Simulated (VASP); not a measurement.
OSZICAR of a VASP run on HfS2 (1T layered):

File OSZICAR:
```
       N       E                     dE             d eps       ncg     rms          rms(c)
DAV:   1     0.996190753182E+02    0.99619E+02   -0.10971E+04  1106   0.126E+03
DAV:   2    -0.169165460028E+02   -0.11654E+03   -0.11436E+03  1380   0.249E+02
DAV:   3    -0.238261918720E+02   -0.69096E+01   -0.68943E+01  1470   0.553E+01
DAV:   4    -0.239320458522E+02   -0.10585E+00   -0.10582E+00  1409   0.774E+00
DAV:   5    -0.239351191865E+02   -0.30733E-02   -0.30727E-02  1520   0.121E+00    0.463E+01
DAV:   6    -0.220864460936E+02    0.18487E+01   -0.61070E+00  1260   0.123E+01    0.356E+01
DAV:   7    -0.220733824989E+02    0.13064E-01   -0.19910E+00  1471   0.877E+00    0.370E+00
DAV:   8    -0.220004515178E+02    0.72931E-01   -0.39123E-01  1204   0.371E+00    0.182E+00
DAV:   9    -0.219983401618E+02    0.21114E-02   -0.27900E-02  1484   0.117E+00    0.101E+00
DAV:  10    -0.219982438667E+02    0.96295E-04   -0.33264E-03  1393   0.332E-01    0.344E-01
DAV:  11    -0.219982288428E+02    0.15024E-04   -0.68968E-04  1449   0.176E-01    0.296E-01
DAV:  12    -0.219982093102E+02    0.19533E-04   -0.64422E-05  1518   0.538E-02    0.114E-01
DAV:  13    -0.219982048597E+02    0.44505E-05   -0.14148E-05  1442   0.301E-02    0.289E-02
DAV:  14    -0.219982040517E+02    0.80793E-06   -0.15618E-06  1484   0.111E-02    0.869E-03
DAV:  15    -0.219982040163E+02    0.35470E-07   -0.12736E-07  1134   0.266E-03
   1 F= -.21998204E+02 E0= -.21998204E+02  d E =0.000000E+00
```

Problem. Which electronic solver shows in the log?

Solution. It is blocked Davidson (ALGO = Normal, or the opening steps of other solvers). The INCAR had ALGO = Normal.

Problem. Can the final energy be trusted as converged?

Solution. The calculation finished and met its thresholds. It stopped with EDIFF = 1E-7, NELM = 100 (RPBE GGA, plane waves, VASP's PBE PAW potentials (set 64)). Without a dispersion term in the relaxation, distances and binding between the weakly bound layers, chains or molecules are unreliable, and so is what depends on them.

The compound is HfS2 in the 1T layered structure. It was relaxed first, which changed the volume by +27 %.
